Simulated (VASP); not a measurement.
# TiAl₃₁N₃₁: excited state by fixed occupations

TiAl₃₁N₃₁, defect, 63 atoms in the cell. PBE, excited states by fixed occupations; PAW potentials Al, N, Ti_sv (PBE set).

Electron moved: highest filled to lowest empty minority-spin level, shared evenly among levels of one energy; Spin moment (muB): 2.

## Input

INCAR.step1:
```
SYSTEM = TiAl31N31
PREC     = Normal         ! precision mode
ENCUT    = 400            ! plane-wave cutoff, eV
EDIFF    = 1E-6           ! SCF threshold, eV
NELM     = 200            ! most SCF steps
ALGO     = Normal         ! electronic algorithm
ISMEAR   = 0              ! smearing method
SIGMA    = 0.01           ! smearing width, eV
LREAL    = Auto         
LASPH    = .True.         ! aspherical terms in the spheres
LMAXMIX  = 4              ! l up to which the mixer works
LORBIT   = 11             ! projections on sites
LWAVE    = .True.         ! write WAVECAR
LCHARG   = .False.        ! write CHGCAR
GGA      = PE             ! functional
ISYM     = 0            
ISPIN    = 2              ! spin polarisation
MAGMOM   = 0.0317 0.0317 0.0317 0.0317 0.0317 0.0317 0.0317 0.0317 0.0317 0.0317 0.0317 0.0317 0.0317 0.0317 0.0317 0.0317 0.0317 0.0317 0.0317 0.0317 0.0317 0.0317 0.0317 0.0317 0.0317 0.0317 0.0317 0.0317 0.0317 0.0317 0.0317 0.0317 0.0317 0.0317 0.0317 0.0317 0.0317 0.0317 0.0317 0.0317 0.0317 0.0317 0.0317 0.0317 0.0317 0.0317 0.0317 0.0317 0.0317 0.0317 0.0317 0.0317 0.0317 0.0317 0.0317 0.0317 0.0317 0.0317 0.0317 0.0317 0.0317 0.0317 0.0317 ! initial moments
NBANDS   = 154            ! bands
IBRION   = 2              ! ionic algorithm
NSW      = 80             ! ionic steps
EDIFFG   = -0.01          ! ionic threshold
NUPDOWN  = 2              ! fixed moment
```

INCAR.step2, as INCAR.step1 but for:
```
- EDIFF = 1E-6
- ALGO = Normal
- ISMEAR = 0
- NBANDS = 154
- IBRION = 2
- NSW = 80
- EDIFFG = -0.01
- NUPDOWN = 2
+ EDIFF = 1E-5
+ ALGO = All
+ ISMEAR = -2
+ NBANDS = 156
+ ISTART = 1
+ LDIAG = .False.
+ FERWE = 131*1 25*0
+ FERDO = 128*1 1*0 1*1 26*0
```

INCAR.step3, as INCAR.step2 but for:
```
+ IBRION = 2
+ NSW = 40
+ EDIFFG = -0.03
+ POTIM = 0.2
```

INCAR.step4, as INCAR.step3 but for:
```
- EDIFF = 1E-5
- ALGO = All
- ISMEAR = -2
- LWAVE = .True.
- NBANDS = 156
- ISTART = 1
- LDIAG = .False.
- IBRION = 2
- NSW = 40
- EDIFFG = -0.03
- POTIM = 0.2
- FERWE = 131*1 25*0
- FERDO = 128*1 1*0 1*1 26*0
+ EDIFF = 1E-6
+ ALGO = Normal
+ ISMEAR = 0
+ LWAVE = .False.
+ NBANDS = 154
+ NUPDOWN = 2
```

KPOINTS:
```
k-points
0
Gamma
  1 1 1
```

POSCAR.step1:
```
TiAl31N31
1.0
    8.8000000000      0.0000000000      0.0000000000
    0.0000000000      8.8000000000      0.0000000000
    0.0000000000      0.0000000000      8.8000000000
Al N Ti
31 31 1
Direct
   -0.0002335700      0.2518913800      0.2516368900
    0.2506609900      0.0002512400      0.2488474700
    0.2505798700      0.2500122700      0.0001967400
   -0.0006416600     -0.0000672500      0.4997373800
    0.0003041700      0.2515658200      0.7503563600
    0.2480657600     -0.0011542600      0.7481498200
    0.2490462700      0.2505799100      0.5004005800
   -0.0007335400      0.5002480000     -0.0009127100
   -0.0016653400      0.7483508900      0.2489713100
    0.2515563800      0.4984246300      0.2513549800
    0.2514506200      0.7497381000     -0.0001113100
   -0.0007511600      0.4999158100      0.5006900500
   -0.0000464500      0.7510737100      0.7512883300
    0.2503320100      0.5003133000      0.7498723600
    0.2503346700      0.7486780600      0.5004014900
    0.5001743000     -0.0010364500      0.0023818000
    0.4988389900      0.2489557000      0.2502566500
    0.7477437900     -0.0009569300      0.2482114600
    0.7488442600      0.2497896600      0.0003022200
    0.5011917000      0.0008539000      0.5012830500
    0.5006067500      0.2494079900      0.7512041000
    0.7493851800     -0.0007579000      0.7516734500
    0.7508325300      0.2501872300      0.5007916400
    0.5009351700      0.4983917400     -0.0001686700
    0.4985996600      0.7500763000      0.2491760600
    0.7514794200      0.5005259900      0.2490159300
    0.7499162900      0.7485620800     -0.0000168300
    0.5005581000      0.5002356900      0.4977460900
    0.4995559800      0.7505140800      0.7502837000
    0.7512523300      0.4984765800      0.7505305600
    0.7491967100      0.7501572200      0.5003961800
    0.1257155100      0.1242801900      0.1251452900
    0.1236084000      0.3733329800      0.3755657400
    0.3748731800      0.1230961300      0.3739691800
    0.3749561800      0.3767009300      0.1261212200
    0.1258409400      0.1229062900      0.6248236400
    0.1254759900      0.3753813100      0.8754064500
    0.3746689800      0.1269306000      0.8766108100
    0.3748272400      0.3738207800      0.6272666000
    0.1243059400      0.6262931300      0.1271025300
    0.1238619200      0.8752636500      0.3745387000
    0.3755184800      0.6252975400      0.3771438100
    0.3756040000      0.8749236100      0.1262126100
    0.1246245500      0.6245184700      0.6274767100
    0.3740007000      0.6243779600      0.8749833900
    0.3737325900      0.8725370200      0.6261327800
    0.6240417400      0.1243184200      0.1245102100
    0.6238180200      0.3737128400      0.3751159300
    0.8776577600      0.1257699700      0.3757818700
    0.8732225200      0.3749057200      0.1235885000
    0.6258105600      0.1246739800      0.6249764900
    0.6248325000      0.3742699700      0.8732042400
    0.8755916900      0.1233614700      0.8735913500
    0.8745947900      0.3741306300      0.6252303800
    0.6260812200      0.6252157700      0.1251569500
    0.6249594600      0.8759080000      0.3728354300
    0.8753501600      0.6238729300      0.3735319200
    0.8749384500      0.8744928400      0.1255957600
    0.6261838100      0.6222901600      0.6248507500
    0.6271583500      0.8759188400      0.8765765800
    0.8750486300      0.6233019500      0.8736546100
    0.8757417400      0.8760226100      0.6241017200
   -0.0003718800      0.0002302200     -0.0020558000
```

Commands (each step's output is kept before the next begins):
```
cat potpaw_PBE.64/Al/POTCAR potpaw_PBE.64/N/POTCAR potpaw_PBE.64/Ti_sv/POTCAR > POTCAR
cp INCAR.step1 INCAR
cp POSCAR.step1 POSCAR
mpirun -np 4 vasp_gam > vasp.out
cp CONTCAR POSCAR
cp INCAR.step2 INCAR
mpirun -np 4 vasp_gam > vasp.out
cp INCAR.step3 INCAR
mpirun -np 4 vasp_gam > vasp.out
cp CONTCAR POSCAR
rm WAVECAR CHG
cp INCAR.step4 INCAR
mpirun -np 4 vasp_gam > vasp.out
```

## Result

- Vertical excitation (eV): 2.47
- Zero-phonon line (eV): 2.00
- Vertical emission (eV): 1.53

Limits: The levels moved can belong to the host crystal rather than to the defect; other total spins weren't compared; the defect repeats every 8.8 Å, so neighbours still act on it; the other spin has levels only 0.4 eV apart, so lower excitations exist.

VASP 6.6.1 took 1394 s on 4 cores (Intel Xeon Platinum 8375C @ 2.90GHz (Ice Lake)), a shared host.
